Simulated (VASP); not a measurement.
# How U changes linear Cu chain, spacing 2.521 A

Aim: follow the moments and the gap of linear Cu chain, spacing 2.521 A as U grows.

Main program and level: VASP 6.6.1; LDA, spin-polarised from a ferromagnetic start; plane waves and PAW (Cu), in the first sound run; inputs show where later runs differ.

## (1) Set-up

The cell holds 2 atoms: 2 Cu. Cell: a = 12.000 Å, b = 12.000 Å, c = 5.042 Å, α = 90.0°, β = 90.0°, γ = 90.0°. It derives from Cu (linear Cu chain, spacing 2.521 A), repeated 1×1×2. model lattice. Vacuum lies along a and b. The structure's axis is c.

Coordinates:

```
Cu
1.0
    12.00000    0.00000    0.00000
     0.00000   12.00000    0.00000
     0.00000    0.00000    5.04200
Cu
2
Direct
  0.50000 0.50000 0.00000
  0.50000 0.50000 0.50000
```

## (2) Series over U, start order fm, U 0

U penalises partly filled orbitals; repeating the run over U shows how far moments and gap depend on it.

Input file INCAR:

```
SYSTEM = Cu
PREC = Normal
ENCUT = 360
EDIFF = 1E-06
NELM = 150
ISMEAR = 1
SIGMA = 0.1
LREAL = .FALSE.
ALGO = Normal
GGA = CA
NBANDS = 20
ISPIN = 2
MAGMOM = 0.6 0.6
LASPH = .TRUE.
LMAXMIX = 4
LORBIT = 11
LWAVE = .FALSE.
LCHARG = .FALSE.
NCORE = 2
AMIX = 0.2
BMIX = 1E-04
AMIX_MAG = 0.8
BMIX_MAG = 1E-04
NEDOS = 1200
```

Input file POSCAR:

```
Cu
1.0
   12.0000000000      0.0000000000      0.0000000000
    0.0000000000     12.0000000000      0.0000000000
    0.0000000000      0.0000000000      5.0420000000
Cu
2
Direct
    0.5000000000      0.5000000000      0.0000000000
    0.5000000000      0.5000000000      0.5000000000
```

Input file KPOINTS:

```
Automatic mesh
0
Gamma
1 1 8
0 0 0
```

Potentials, in the order of the species: Cu (LDA family, release 64).

Command:

```sh
$ mpirun -np 2 vasp_std
```

What it wrote:

```text
[banner, memory and clock lines left out]
running    2 mpi-ranks, on    1 nodes
 distrk:  each k-point on    2 cores,    1 groups
 distr:  one band on    2 cores,    1 groups

 POSCAR found type information on POSCAR Cu
 POSCAR found :  1 types and       2 ions
 LDA part: xc-table for (Slater(with rela. corr.)+CA(PZ))
 , standard interpolation
 POSCAR, INCAR and KPOINTS ok, starting setup
 FFT: planning ... GRIDC
 FFT: planning ... GRID_SOFT
 FFT: planning ... GRID
 WAVECAR not read
 entering main loop
       N       E                     dE             d eps       ncg     rms          rms(c)
DAV:   1     0.126448594423E+03    0.12645E+03   -0.41786E+03   400   0.512E+02
DAV:   2     0.263725996619E+01   -0.12381E+03   -0.10126E+03   408   0.177E+02
DAV:   3    -0.387290320582E+01   -0.65102E+01   -0.62897E+01   508   0.453E+01
DAV:   4    -0.408268461976E+01   -0.20978E+00   -0.20894E+00   504   0.135E+01
DAV:   5    -0.408860130212E+01   -0.59167E-02   -0.59080E-02   520   0.151E+00    0.690E+00
DAV:   6    -0.391379654251E+01    0.17480E+00   -0.37522E+00   552   0.310E+01    0.493E+00
DAV:   7    -0.383184902978E+01    0.81948E-01   -0.33487E-01   512   0.897E+00    0.262E+00
DAV:   8    -0.385354659579E+01   -0.21698E-01   -0.45484E-01   524   0.998E+00    0.215E+00
DAV:   9    -0.383386951601E+01    0.19677E-01   -0.34046E-02   520   0.279E+00    0.160E+00
DAV:  10    -0.380425985640E+01    0.29610E-01   -0.54367E-02   524   0.363E+00    0.132E+00
DAV:  11    -0.380683460408E+01   -0.25747E-02   -0.36296E-03   556   0.732E-01    0.133E+00
DAV:  12    -0.381563046399E+01   -0.87959E-02   -0.10839E-02   460   0.122E+00    0.439E-01
DAV:  13    -0.381327031945E+01    0.23601E-02   -0.17667E-02   508   0.155E+00    0.393E-01
DAV:  14    -0.381697541176E+01   -0.37051E-02   -0.41636E-03   544   0.739E-01    0.998E-01
DAV:  15    -0.381388412798E+01    0.30913E-02   -0.11211E-03   496   0.410E-01    0.588E-01
DAV:  16    -0.381427104728E+01   -0.38692E-03   -0.25446E-04   488   0.208E-01    0.593E-01
DAV:  17    -0.381359881934E+01    0.67223E-03   -0.22978E-03   468   0.562E-01    0.304E-01
DAV:  18    -0.381519423813E+01   -0.15954E-02   -0.13402E-03   508   0.399E-01    0.304E-01
DAV:  19    -0.381600157107E+01   -0.80733E-03   -0.12855E-03   452   0.412E-01    0.166E-01
DAV:  20    -0.381577012040E+01    0.23145E-03   -0.11802E-04   476   0.122E-01    0.205E-01
DAV:  21    -0.381565996773E+01    0.11015E-03   -0.11841E-05   464   0.452E-02    0.208E-01
DAV:  22    -0.381558600424E+01    0.73963E-04   -0.92123E-06   516   0.335E-02    0.230E-01
DAV:  23    -0.381547507847E+01    0.11093E-03   -0.54140E-06   428   0.288E-02    0.273E-01
DAV:  24    -0.381545962017E+01    0.15458E-04   -0.13356E-07   320   0.274E-03    0.274E-01
DAV:  25    -0.381549501790E+01   -0.35398E-04   -0.90429E-07   324   0.135E-02    0.259E-01
DAV:  26    -0.381552217297E+01   -0.27155E-04   -0.33107E-07   320   0.587E-03    0.251E-01
DAV:  27    -0.381558560978E+01   -0.63437E-04   -0.27663E-06   376   0.217E-02    0.227E-01
DAV:  28    -0.381573670145E+01   -0.15109E-03   -0.10112E-05   492   0.409E-02    0.169E-01
DAV:  29    -0.381584377055E+01   -0.10707E-03   -0.44451E-06   456   0.277E-02    0.127E-01
DAV:  30    -0.381591213696E+01   -0.68366E-04   -0.23642E-06   416   0.200E-02    0.962E-02
DAV:  31    -0.381594852328E+01   -0.36386E-04   -0.88088E-07   368   0.116E-02    0.765E-02
DAV:  32    -0.381597147285E+01   -0.22950E-04   -0.85325E-07   308   0.963E-03    0.596E-02
DAV:  33    -0.381598854811E+01   -0.17075E-04   -0.10172E-06   368   0.960E-03    0.426E-02
DAV:  34    -0.381599775101E+01   -0.92029E-05   -0.45055E-07   304   0.797E-03    0.312E-02
DAV:  35    -0.381600441586E+01   -0.66648E-05   -0.13115E-06   364   0.124E-02    0.143E-02
DAV:  36    -0.381600588625E+01   -0.14704E-05   -0.35121E-07   308   0.704E-03    0.827E-03
DAV:  37    -0.381600585722E+01    0.29032E-07   -0.50205E-07   296   0.871E-03
   1 F= -.38160059E+01 E0= -.38156191E+01  d E =-.116021E-02  mag=    -0.2219
```

The job ended after 38 s (2 MPI ranks of AMD EPYC 7R13 (Zen 3), shared host; peak memory 0.35 GiB).

The logs omit lines about the potential files and the build; timing stands in the text.

From OUTCAR (step 2):

```text
ion  position               nearest neighbor table
   1  0.500  0.500  0.000-   2 2.52   2 2.52
   2  0.500  0.500  0.500-   1 2.52   1 2.52

  LATTYP: Found a simple tetragonal cell.
 ALAT       =    12.0000000000
 C/A-ratio  =     0.4201666667

 Subroutine GETGRP returns: Found 16 space group operations
 (whereof 16 operations were pure point group operations)

The static configuration has the point symmetry D_4h.

 Found      5 irreducible k-points:

   k-points           NKPTS =      5   k-points in BZ     NKDIM =      5   number of bands    NBANDS=     20

   dimension x,y,z NGX =    56 NGY =   56 NGZ =   24
   dimension x,y,z NGXF=   112 NGYF=  112 NGZF=   48

   ENCUT  =  360.0 eV  26.46 Ry    5.14 a.u.  18.56 18.56  7.80*2*pi/ulx,y,z

   NELECT =      22.0000    total number of electrons

 k-points in reciprocal lattice and weights: Automatic mesh
   0.00000000  0.00000000  0.00000000       0.125
   0.00000000  0.00000000  0.12500000       0.250
   0.00000000  0.00000000  0.25000000       0.250
   0.00000000  0.00000000  0.37500000       0.250
   0.00000000  0.00000000  0.50000000       0.125

 average (electrostatic) potential at core
       1 -74.9426       2 -74.9426

 E-fermi :  -5.1716

 spin component 1
 k-point     1 :       0.0000    0.0000    0.0000
  band No.  band energies     occupation
    ...
      7      -5.4724      1.00009
      8      -5.4722      1.00009
      9      -5.2449      0.97082
     10      -5.1876      0.63335
     11      -5.1876      0.63335
     12      -1.8574      0.00000
     13      -1.8574      0.00000
     14      -1.3974      0.00000
     15       0.1237      0.00000
     16       0.3110      0.00000
    ...

 k-point     2 :       0.0000    0.0000    0.1250
  band No.  band energies     occupation
    ...
      7      -5.4810      1.00005
      8      -5.4808      1.00006
      9      -5.2861      1.03436
     10      -5.2453      0.97185
     11      -5.2453      0.97185
     12      -2.2818      0.00000
     13      -1.7343      0.00000
     14      -1.7343      0.00000
     15       0.2144      0.00000
     16       0.9869      0.00000
    ...

 k-point     3 :       0.0000    0.0000    0.2500
  band No.  band energies     occupation
    ...
      7      -5.5055      1.00001
      8      -5.5054      1.00001
      9      -5.4146      1.00158
     10      -5.3965      1.00331
     11      -5.3965      1.00331
     12      -3.5053     -0.00000
     13      -1.3819      0.00000
     14      -1.3819      0.00000
     15       0.4865      0.00000
     16       1.2620      0.00000
    ...

 k-point     4 :       0.0000    0.0000    0.3750
  band No.  band energies     occupation
    ...
      7      -5.5964      1.00000
      8      -5.5964      1.00000
      9      -5.5425      1.00000
     10      -5.5423      1.00000
     11      -5.4777      1.00007
     12      -4.5259     -0.00000
     13      -0.8327      0.00000
     14      -0.8327      0.00000
     15       0.7675      0.00000
     16       0.7675      0.00000
    ...

 k-point     5 :       0.0000    0.0000    0.5000
  band No.  band energies     occupation
    ...
      6      -5.8041      1.00000
      7      -5.5862      1.00000
      8      -5.5862      1.00000
      9      -5.5860      1.00000
     10      -5.5860      1.00000
     11      -5.1655      0.44805
     12      -5.1655      0.44805
     13      -0.1114      0.00000
     14      -0.1114      0.00000
     15      -0.1114      0.00000
    ...

 spin component 2
 k-point     1 :       0.0000    0.0000    0.0000
  band No.  band energies     occupation
    ...
      7      -5.5279      1.00000
      8      -5.5277      1.00000
      9      -5.3185      1.02902
     10      -5.2850      1.03401
     11      -5.2850      1.03401
     12      -1.8865      0.00000
     13      -1.8865      0.00000
     14      -1.4341      0.00000
     15       0.1202      0.00000
     16       0.2666      0.00000
    ...

  Total        0.0732310      0.0732310     -5.6249226      0.0000000     -0.0000000      0.0000000
  in kB        0.1615996      0.1615996    -12.4125726      0.0000000     -0.0000000      0.0000000
  external PRESSURE =      -4.0297911 kB  Pullay stress =       0.0000000 kB

  energy-cutoff  :      360.00
  volume of cell :      726.05
      direct lattice vectors                 reciprocal lattice vectors
    12.000000000  0.000000000  0.000000000     0.083333333  0.000000000  0.000000000
     0.000000000 12.000000000  0.000000000     0.000000000  0.083333333  0.000000000
     0.000000000  0.000000000  5.042000000     0.000000000  0.000000000  0.198333994

 POSITION                                       TOTAL-FORCE (eV/Angst)
 -----------------------------------------------------------------------------------
      6.00000      6.00000      0.00000         0.000000      0.000000      0.000000
      6.00000      6.00000      2.52100         0.000000      0.000000     -0.000000
 -----------------------------------------------------------------------------------
    total drift:                                0.000000      0.000000      0.000000

  FREE ENERGIE OF THE ION-ELECTRON SYSTEM (eV)
  ---------------------------------------------------
  free  energy   TOTEN  =        -3.8160058572 eV

  energy  without entropy=       -3.8148456449  energy(sigma->0) =       -3.81561912

 total charge
# of ion       s       p       d       tot
------------------------------------------
    1        0.430   0.055   9.318   9.803
    2        0.430   0.055   9.318   9.803
--------------------------------------------------
tot          0.860   0.110  18.636  19.606

 magnetization (x)
# of ion       s       p       d       tot
------------------------------------------
    1       -0.014  -0.001  -0.073  -0.089
    2       -0.014  -0.001  -0.073  -0.089
--------------------------------------------------
tot         -0.029  -0.002  -0.146  -0.178

[... 4 further parts left out ...]
```

Numbers from this step:

```yaml
electronic_cycles: 37
electrons: 22
free_energy_toten: -3.816 eV
energy_at_zero_smearing: -3.816 eV
fermi_energy: -5.172 eV
moment_of_the_cell_from_the_last_line_of_the_log: -0.2219 μB
metallic: yes
```

Spin moment in the PAW sphere by atom:

```csv
atom,spin moment in the PAW sphere (μB)
Cu1,-0.0890
Cu2,-0.0890
```

Energy at zero smearing: -3.81562 eV.

## (3) Series over U, start order AFM, U 0

This step: LDA, spin-polarised from an antiferromagnetic start; plane waves and PAW (Cu) (VASP 6.6.1).

INCAR, as its differences from that of step 2:

```diff
@@ -12,3 +12,3 @@
 ISPIN = 2
-MAGMOM = 0.6 0.6
+MAGMOM = 0.6 -0.6
 LASPH = .TRUE.
```

POSCAR is that of step 2.

KPOINTS is that of step 2.

Command:

```sh
$ mpirun -np 2 vasp_std
```

What it wrote:

```text
[... set-up lines as in an earlier step ...]
 entering main loop
       N       E                     dE             d eps       ncg     rms          rms(c)
DAV:   1     0.126469855254E+03    0.12647E+03   -0.43086E+03   400   0.526E+02
DAV:   2     0.263021588518E+01   -0.12384E+03   -0.10156E+03   408   0.178E+02
DAV:   3    -0.376922355900E+01   -0.63994E+01   -0.62534E+01   516   0.457E+01
DAV:   4    -0.398418134352E+01   -0.21496E+00   -0.21397E+00   488   0.135E+01
DAV:   5    -0.399024939442E+01   -0.60681E-02   -0.60365E-02   520   0.153E+00    0.701E+00
DAV:   6    -0.387193017828E+01    0.11832E+00   -0.25755E+00   492   0.256E+01    0.267E+00
DAV:   7    -0.381656322976E+01    0.55367E-01   -0.24413E-01   524   0.831E+00    0.100E+00
DAV:   8    -0.382762833367E+01   -0.11065E-01   -0.67771E-02   536   0.413E+00    0.158E+00
DAV:   9    -0.381875707647E+01    0.88713E-02   -0.71892E-02   496   0.431E+00    0.672E-01
DAV:  10    -0.381608470761E+01    0.26724E-02   -0.72493E-03   468   0.881E-01    0.516E-01
DAV:  11    -0.381511296604E+01    0.97174E-03   -0.10274E-02   536   0.158E+00    0.349E-01
DAV:  12    -0.381491845309E+01    0.19451E-03   -0.35178E-04   552   0.289E-01    0.208E-01
DAV:  13    -0.381471210941E+01    0.20634E-03   -0.22234E-04   532   0.204E-01    0.752E-02
DAV:  14    -0.381478814372E+01   -0.76034E-04   -0.30467E-05   520   0.562E-02    0.352E-02
DAV:  15    -0.381481008246E+01   -0.21939E-04   -0.39591E-05   456   0.797E-02    0.184E-02
DAV:  16    -0.381481406899E+01   -0.39865E-05   -0.19244E-06   392   0.214E-02    0.661E-03
DAV:  17    -0.381481402940E+01    0.39596E-07   -0.74718E-07   340   0.108E-02
   1 F= -.38148140E+01 E0= -.38142824E+01  d E =-.159504E-02  mag=     0.0000
```

It took 19 s on 2 MPI ranks; peak memory 0.33 GiB; 37 s of CPU time.

From OUTCAR (step 3):

```text
The static configuration has the point symmetry D_4h.

 Found      5 irreducible k-points:

   NELECT =      22.0000    total number of electrons

 E-fermi :  -5.1664

 spin component 1
 k-point     1 :       0.0000    0.0000    0.0000
  band No.  band energies     occupation
    ...
      7      -5.4747      1.00006
      8      -5.4745      1.00006
      9      -5.2532      1.00548
     10      -5.2056      0.80514
     11      -5.2056      0.80514
     12      -1.8684      0.00000
     13      -1.8684      0.00000
     14      -1.4057      0.00000
     15       0.1220      0.00000
     16       0.3000      0.00000
    ...

 k-point     2 :       0.0000    0.0000    0.1250
  band No.  band energies     occupation
    ...
      7      -5.4833      1.00004
      8      -5.4831      1.00004
      9      -5.2941      1.03506
     10      -5.2631      1.02140
     11      -5.2631      1.02140
     12      -2.2909      0.00000
     13      -1.7453      0.00000
     14      -1.7453      0.00000
     15       0.2127      0.00000
     16       0.9852      0.00000
    ...

 k-point     3 :       0.0000    0.0000    0.2500
  band No.  band energies     occupation
    ...
      7      -5.5079      1.00001
      8      -5.5078      1.00001
      9      -5.4216      1.00091
     10      -5.4141      1.00128
     11      -5.4141      1.00128
     12      -3.5155     -0.00000
     13      -1.3930      0.00000
     14      -1.3930      0.00000
     15       0.4848      0.00000
     16       1.2604      0.00000
    ...

 k-point     4 :       0.0000    0.0000    0.3750
  band No.  band energies     occupation
    ...
      7      -5.6138      1.00000
      8      -5.6138      1.00000
      9      -5.5449      1.00000
     10      -5.5448      1.00000
     11      -5.4912      1.00002
     12      -4.5382     -0.00000
     13      -0.8438      0.00000
     14      -0.8438      0.00000
     15       0.7565      0.00000
     16       0.7565      0.00000
    ...

  Total       -0.0464808     -0.0464808     -5.7199688      0.0000000      0.0000000      0.0000000
  in kB       -0.1025697     -0.1025697    -12.6223120      0.0000000      0.0000000      0.0000000
  external PRESSURE =      -4.2758171 kB  Pullay stress =       0.0000000 kB

  FREE ENERGIE OF THE ION-ELECTRON SYSTEM (eV)
  ---------------------------------------------------
  free  energy   TOTEN  =        -3.8148140294 eV

  energy  without entropy=       -3.8132189926  energy(sigma->0) =       -3.81428235

 total charge
# of ion       s       p       d       tot
------------------------------------------
    1        0.428   0.055   9.322   9.805
    2        0.428   0.055   9.322   9.805
--------------------------------------------------
tot          0.855   0.110  18.644  19.609

 magnetization (x)
# of ion       s       p       d       tot
------------------------------------------
    1        0.000   0.000  -0.000   0.000
    2       -0.000  -0.000   0.000  -0.000
--------------------------------------------------
tot          0.000   0.000   0.000   0.000

[... 9 parts as in an earlier step ...]

[... 3 further parts left out ...]
```

This step gave:

```
electronic cycles       : 17
free energy (TOTEN)     : -3.815 eV
energy at zero smearing : -3.814 eV
Fermi energy            : -5.166 eV
DOS at the Fermi level  : 9.757 states/eV/cell
```

The spin moment in the PAW sphere vanishes on all atoms.

The density of states has structure finer than the step of the table below, so its rows give means over 0.5 eV, whole bins alone (the curve runs from -3.49 to 7.95 eV). Peaks (eV: height): total -0.48: 42.1, -0.08: 17.0, 6.70: 16.3, 6.94: 15.8; Cu s -2.41: 1.16, 0.00: 1.17, 0.64: 1.29, 1.64: 1.05; Cu p 3.41: 1.21, 3.77: 1.96, 4.33: 1.08, 6.94: 1.23; Cu d -1.04: 13.6, -0.48: 37.8, -0.08: 14.9.

Means over bins of 0.040 eV. Density of states against energy, zero at the Fermi level; means over each step; values in states/eV/cell:

```csv
energy (eV),total,Cu s,Cu p,Cu d
-3.0,0.00124,0,0,0
-2.5,1.58,0.409,0.00541,0.626
-2.0,1.15,0.248,0.0208,0.466
-1.5,1.19,0.188,0.0422,0.560
-1.0,8.09,0.0881,0.0646,7.19
-0.5,25.8,0.600,0.0631,22.7
0.0,7.54,0.365,0.0444,6.32
0.5,1.10,0.339,0.102,0.0129
1.0,0.0403,0.00284,8.6e-4,1.1e-4
1.5,1.07,0.263,0.173,0.00761
2.0,0.0689,0.00898,0.00591,2.5e-4
2.5,0.0397,0.00124,0.00205,1.5e-4
3.0,1.30,0.165,0.295,0.0196
3.5,4.02,0,0.615,0.0341
4.0,2.05,0,0.340,0.0398
4.5,2.03,0,0.261,0.0699
5.0,2.27,0.00146,0.283,0.0884
5.5,2.89,0.255,0.00612,0.0701
6.0,4.63,0.0212,0.287,0.0973
6.5,6.25,0.285,0.213,0.116
7.0,6.56,0.00710,0.340,0.0931
7.5,3.27,3.0e-4,0.0408,0.0143
```

Energy at zero smearing: -3.81428 eV.

(Continued in part 2 of 3.)

[Lines on the potential files, build, host, timing and source positions are cut from VASP's logs without a mark.]

[Logs are printed without paths, hosts, clocks, repeated set-up lines and the standing remarks that a program may print on its own settings, such as how far it seeks lower states.]

[Hosts, paths, dates, database ids (printed as entryN), source tags and the programs' standing remarks are cut or masked in the printed files.]

[Runs that stopped without an error message from VASP are left out.]

[In band tables of VASP the shares of atoms and orbitals are scaled to a sum of 1 inside the atoms' spheres.]
